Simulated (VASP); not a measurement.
# CaBeBC (P3m1) in VASP: further runs

Aim: see how the results for CaBeBC move with the level of theory and the settings. Levels: PBE, rev-vdW-DF2, LDA. Tasks: relaxation of cell and atoms.

Everything below comes from runs of VASP 6.6.1. Logs are shortened: lines on timing, memory, paths and dates and some standing lists are left out, and cuts for length are marked.

## 1. The structure

It takes space group P3m1 (No. 156, trigonal). Conventional cell: a = 3.309 Å, b = 3.309 Å, c = 5.130 Å, α = 90.00°, β = 90.00°, γ = 120.00°. Around Ca (site symmetry 3m) lie 3 C at 2.59 Å and 3 B at 2.73 Å. Be (site symmetry 3m) is surrounded by 3 C at 1.99 Å and 3 B at 2.10 Å. B (site symmetry 3m) has 1 C at 1.43 Å as nearest neighbours. C (site symmetry 3m) is surrounded by 1 B at 1.43 Å.

The cell was built by a generator and needn't be a form met in nature.

## 2. Relaxation of cell and atoms, PBE

Input file INCAR:

```
SYSTEM = CaBeBC
ALGO = Fast ; EDIFF = 1E-7
EDIFFG = -0.01 ; ENCUT = 900
GGA = PE ; IBRION = 2
ISIF = 3 ; ISMEAR = -1
LASPH = .TRUE. ; LCHARG = .FALSE.
LREAL = .FALSE. ; LWAVE = .FALSE.
NELM = 100 ; NSW = 60
PREC = Accurate ; SIGMA = 0.05
```

Input file KPOINTS:

```
k-points
0
G
  7 7 4
  0 0 0
```

Input file POSCAR:

```
CaBeBC
1.0
    3.3087300000      0.0000000000      0.0000000000
   -1.6543600000      2.8654400000      0.0000000000
    0.0000000000      0.0000000000      5.1304400000
Ca Be B C
1 1 1 1
Direct
    0.3333300000      0.6666700000      0.5285500000
    0.0000000000      0.0000000000      0.9787300000
    0.6666700000      0.3333300000      0.1480200000
    0.6666700000      0.3333300000      0.8683300000
```

Potentials or basis: VASP PAW PBE potentials, release 54 (Ca_sv, Be, B, C).

The run is started by

```console
> cat potpaw_PBE.54/Ca_sv/POTCAR potpaw_PBE.54/Be/POTCAR potpaw_PBE.54/B/POTCAR potpaw_PBE.54/C/POTCAR > POTCAR
> mpirun -np 1 vasp_std > vasp.out
```

OUTCAR:

```text
SYSTEM = CaBeBC
   EDIFF = 1E-7
   EDIFFG = -0.01
   ENCUT = 900
   GGA = PE
   IBRION = 2
   ISIF = 3
   ISMEAR = -1
   LASPH = .TRUE.
   LREAL = .FALSE.
   NELM = 100
   NSW = 60
   PREC = Accurate

 ion  position               nearest neighbor table
   1  0.333  0.667  0.529-   4 2.59   4 2.59   4 2.59
   2  0.000  0.000  0.979-   4 1.99   4 1.99   4 1.99   3 2.10   3 2.10   3 2.10
   3  0.667  0.333  0.148-   4 1.43   2 2.10   2 2.10   2 2.10
   4  0.667  0.333  0.868-   3 1.43   2 1.99   2 1.99   2 1.99   1 2.59   1 2.59   1 2.59

  LATTYP: Found a hexagonal cell.
 ALAT       =     3.3087300000
 C/A-ratio  =     1.5505768074

  Lattice vectors:

 A1 = (   3.3087300000,   0.0000000000,   0.0000000000)
 A2 = (  -1.6543600000,   2.8654400000,   0.0000000000)
 A3 = (   0.0000000000,   0.0000000000,   5.1304400000)

Analysis of symmetry for initial positions (statically):
=====================================================================
 Subroutine PRICEL returns:
 Original cell was already a primitive cell.

 Routine SETGRP: Setting up the symmetry group for a
 hexagonal supercell.

 Subroutine GETGRP returns: Found  2 space group operations
 (whereof  2 operations were pure point group operations)
 out of a pool of 24 trial point group operations.

The static configuration has the point symmetry C_1h.

Analysis of symmetry for dynamics (positions and initial velocities):
=====================================================================
 Subroutine PRICEL returns:
 Original cell was already a primitive cell.

 Routine SETGRP: Setting up the symmetry group for a
 hexagonal supercell.

 Subroutine GETGRP returns: Found  2 space group operations
 (whereof  2 operations were pure point group operations)
 out of a pool of 24 trial point group operations.

The dynamic configuration has the point symmetry C_1h.

 Subroutine INISYM returns: Found  2 space group operations
 (whereof  2 operations are pure point group operations),
 and found     1 'primitive' translations

----------------------------------------------------------------------------------------

                                     Primitive cell

  volume of cell :      48.6415

  direct lattice vectors                    reciprocal lattice vectors
     3.308730000  0.000000000  0.000000000     0.302230765  0.174492744  0.000000000
    -1.654360000  2.865440000  0.000000000     0.000000000  0.348986543  0.000000000
     0.000000000  0.000000000  5.130440000     0.000000000  0.000000000  0.194915056

  length of vectors
     3.308730000  3.308723833  5.130440000     0.348985893  0.348986543  0.194915056

  position of ions in fractional coordinates (direct lattice)
     0.333330000  0.666670000  0.528550000
     0.000000000  0.000000000  0.978730000
     0.666670000  0.333330000  0.148020000
     0.666670000  0.333330000  0.868330000

  ion indices of the primitive-cell ions
   primitive index   ion index
                 1           1
                 2           2
                 3           3
                 4           4

----------------------------------------------------------------------------------------

 KPOINTS: k-points

Automatic generation of k-mesh.
 Grid dimensions read from file:
 generate k-points for:    7    7    4

 Generating k-lattice:

  Cartesian coordinates                     Fractional coordinates (reciprocal lattice)
     0.043175824  0.024927535  0.000000000     0.142857143  0.000000000  0.000000000
     0.000000000  0.049855220  0.000000000     0.000000000  0.142857143  0.000000000
     0.000000000  0.000000000  0.048728764     0.000000000  0.000000000  0.250000000

  Length of vectors
     0.049855128  0.049855220  0.048728764

  Shift w.r.t. Gamma in fractional coordinates (k-lattice)
     0.000000000  0.000000000  0.000000000

 Subroutine IBZKPT returns following result:
 ===========================================

 Found     60 irreducible k-points:

 Following reciprocal coordinates:
            Coordinates               Weight
  0.000000  0.000000  0.000000      1.000000
  0.142857  0.000000  0.000000      4.000000
 -0.142857  0.142857  0.000000      2.000000
  0.285714 -0.000000  0.000000      4.000000
 -0.285714  0.285714  0.000000      2.000000
  0.428571 -0.000000  0.000000      4.000000
[... 16 lines left out ...]
  0.000000  0.285714  0.250000      4.000000
 -0.285714  0.285714  0.250000      2.000000
 [... further k-points ...]
   k-points           NKPTS =     60   k-points in BZ     NKDIM =     60   number of bands    NBANDS=     13
   number of dos      NEDOS =    301   number of ions     NIONS =      4
   total plane-waves  NPLWV =  51200
   dimension x,y,z NGX =    32 NGY =   32 NGZ =   50
   dimension x,y,z NGXF=    64 NGYF=   64 NGZF=  100
   ions per type =               1   1   1   1
   NGX,Y,Z   is equivalent  to a cutoff of  16.08, 16.08, 16.20 a.u.
   NGXF,Y,Z  is equivalent  to a cutoff of  32.16, 32.16, 32.40 a.u.
 SYSTEM =  CaBeBC
   PREC   = accura    normal or accurate (medium, high low for compatibility)
   ISTART =      0    job   : 0-new  1-cont  2-samecut
   ICHARG =      2    charge: 1-file 2-atom 10-const
   ISPIN  =      1    spin polarized calculation?
   LNONCOLLINEAR =      F non collinear calculations
   LSORBIT =      F    spin-orbit coupling
   LASPH  =      T    aspherical Exc in radial PAW
   ENCUT  =  900.0 eV  66.15 Ry    8.13 a.u.   8.09  8.09 12.55*2*pi/ulx,y,z
   NELM   =    100;   NELMIN=  2; NELMDL= -5     # of ELM steps
   EDIFF  = 0.1E-06   stopping-criterion for ELM
   LREAL  =      F    real-space projection
   EDIFFG = -.1E-01   stopping-criterion for IOM
   NSW    =     60    number of steps for IOM
   IBRION =      2    ionic relax: 0-MD 1-quasi-New 2-CG
   NFREE  =      1    steps in history (QN), initial steepest desc. (CG)
   ISIF   =      3    stress and relaxation
   ISYM   =      2    0-nonsym 1-usesym 2-fastsym
   POTIM  = 0.5000    time-step for ionic-motion
   TEBEG  =    0.0;   TEEND  =   0.0 temperature during run
   PSTRESS=    0.0 pullay stress
   NELECT =      19.0000    total number of electrons
   NUPDOWN=      -1.0000    fix difference up-down
   EMIN   =  10.00;   EMAX   =-10.00  energy-range for DOS
   EFERMI =   0.00;   METHOD = LEGACY
   ISMEAR =    -1;   SIGMA  =   0.05  broadening in eV -4-tet -1-fermi 0-gaus
   EFERMI_NEDOS =   21; number of points for ismear=-14 and -15
   IALGO  =     68    algorithm
   IMIX   =      4    mixing-type and parameters
     AMIX     =   0.40;   BMIX     =  1.00
     AMIX_MAG =   1.60;   BMIX_MAG =  1.00
  volume/ion in A,a.u.               =      12.16        82.06
  Fermi-wavevector in a.u.,A,eV,Ry     =   1.196714  2.261461 19.485227  1.432124
  Thomas-Fermi vector in A             =   2.332647
   LORBIT       =      0    0 simple, 1 ext, 2 COOP (PROOUT), +10 PAW based schemes
   GGA     = PE    functional components
   LHFCALC =     F    Hartree Fock is set to
   AEXX    =    0.0000 exact exchange contribution
   IVDW    =     0    specifies the selected vdW correction
   LEPSILON=     F    determine dielectric tensor
   LRPA    =     F    only Hartree local field effects (RPA)
 conjugate gradient relaxation of ions
 non-spin polarized calculation
 RMM-DIIS sequential band-by-band and
  energy-cutoff  :      900.00
  volume of cell :       48.64
 maximum number of plane-waves:      3002
   NGX = 17   NGY = 17   NGZ = 25

--------------------------------------- Ionic step        1  -------------------------------------------

 number of electron      19.0000000 magnetization

 Free energy of the ion-electron system (eV)
  ---------------------------------------------------
  ext. energy  EPLUGINS =         0.00000000
  ---------------------------------------------------
  free energy    TOTEN  =       -21.56669996 eV

  energy without entropy =      -21.56125513  energy(sigma->0) =      -21.56397754

------------------------ aborting loop because EDIFF is reached ----------------------------------------

  FORCE on cell =-STRESS in cart. coord.  units (eV):
  Direction    XX          YY          ZZ          XY          YZ          ZX
  --------------------------------------------------------------------------------------
  -------------------------------------------------------------------------------------
  Total        0.0996812      0.0997106      0.1084885      0.0000259      0.0000233     -0.0000403
  in kB        3.2833446      3.2843127      3.5734428      0.0008525      0.0007662     -0.0013271
  external PRESSURE =       3.3803667 kB  Pullay stress =       0.0000000 kB
[... 137 lines left out ...]
  energy  without entropy=      -21.5612708815  energy(sigma->0) =      -21.56402114

--------------------------------------- Ionic step        5  -------------------------------------------

 number of electron      19.0000000 magnetization

 Free energy of the ion-electron system (eV)
  ---------------------------------------------------
  ext. energy  EPLUGINS =         0.00000000
  ---------------------------------------------------
  free energy    TOTEN  =       -21.56686168 eV

  energy without entropy =      -21.56139178  energy(sigma->0) =      -21.56412673

 E-fermi :   4.3692     XC(G=0): -10.3028

 val. band max:        4.2827422725   @ k =   0.4286  -0.0000   0.0000
 cond. band min:       4.4225483643   @ k =  -0.1429   0.4286   0.2500
 fundamental gap:      0.1398060917
 Fermi energy:         4.3691751864

 k-point     1 :       0.0000    0.0000    0.0000
  band No.  band energies     occupation
      1     -35.5616      2.00000
      2     -16.6479      2.00000
      3     -16.3820      2.00000
      4     -16.3820      2.00000
      5      -8.5748      2.00000
      6      -1.0584      2.00000
      7       0.4823      2.00000
      8       2.9166      2.00000
      9       2.9166      2.00000
     10       6.7607      0.00000
     11       8.7953      0.00000
     12       8.7961      0.00000
     13       9.0563      0.00000
[... 353 lines left out ...]
 k-point    24 :      -0.2857    0.2857    0.2500
  band No.  band energies     occupation
      1     -35.5121      2.00000
      2     -16.7522      2.00000
      3     -16.5706      2.00000
      4     -16.4615      2.00000
      5      -7.8506      2.00000
      6      -0.9927      2.00000
      7      -0.0095      2.00000
      8       2.0120      2.00000
      9       2.5446      2.00000
     10       4.9751      0.00001
     11       7.0050      0.00000
     12       8.0036      0.00000
     13       9.0896      0.00000

 [... further k-points ...]
[... 5 lines left out ...]
  --------------------------------------------------------------------------------------
  -------------------------------------------------------------------------------------
  Total        0.0032639      0.0032728      0.0031258      0.0000076      0.0000039     -0.0000068
  in kB        0.1071600      0.1074493      0.1026246      0.0002510      0.0001281     -0.0002221
  external PRESSURE =       0.1057446 kB  Pullay stress =       0.0000000 kB
[... 19 lines left out ...]
  FREE ENERGIE OF THE ION-ELECTRON SYSTEM (eV)
  ---------------------------------------------------
  free  energy   TOTEN  =       -21.5668616765 eV

  energy  without entropy=      -21.5613917838  energy(sigma->0) =      -21.56412673

 reached required accuracy - stopping structural energy minimisation
```

It took 4.3 min on 1 thread of AMD EPYC 9R45 (Zen 5), shared host; peak memory 0.28 GiB.

Results:

```yaml
Free_energy: -21.5669 eV
Relaxed_volume: 12.20 Å³/atom
Relaxed_cell: a = 3.313 Å, b = 3.313 Å, c = 5.135 Å, α = 90.00°, β = 90.00°, γ = 120.00°
Space_group_after_relaxing_to_0.05_Å: P3m1 (No. 156)
Energy_gained_by_relaxing: 0.0 meV/atom
Ionic_steps: 5
Pressure_after_relaxing: 0.0 GPa
Largest_force_after_relaxing: 0.004 eV/Å
Band_gap_on_the_k_mesh: none (metal or under the smearing width)
```

Forces on the atoms (eV/Å):
```
Ca   0.000  0.000  0.003
Be   0.000  0.000 -0.004
B    0.000  0.000  0.004
C    0.000  0.000 -0.004
```

Step by step:
| step | energy change (eV) | largest force (eV/Å) | pressure (GPa) | volume (Å³) |
| --- | --- | --- | --- | --- |
| 1 | 0.0000 | 0.0111 | 0.34 | 48.64 |
| 2 | -0.0001 | 0.0780 | -0.14 | 48.82 |
| 3 | -0.0001 | 0.0435 | 0.05 | 48.75 |
| 4 | -0.0001 | 0.0706 | -0.03 | 48.87 |
| 5 | -0.0002 | 0.0044 | 0.01 | 48.80 |

Final structure:
```
Ca Be B C
1.0
     3.31259    0.00000    0.00000
    -1.65629    2.86879    0.00000
     0.00000    0.00000    5.13517
Ca Be B C
1 1 1 1
Direct
  0.33333 0.66667 0.52861
  0.00000 0.00000 0.97865
  0.66667 0.33333 0.14795
  0.66667 0.33333 0.86842
```

[end of part 1 of 2]
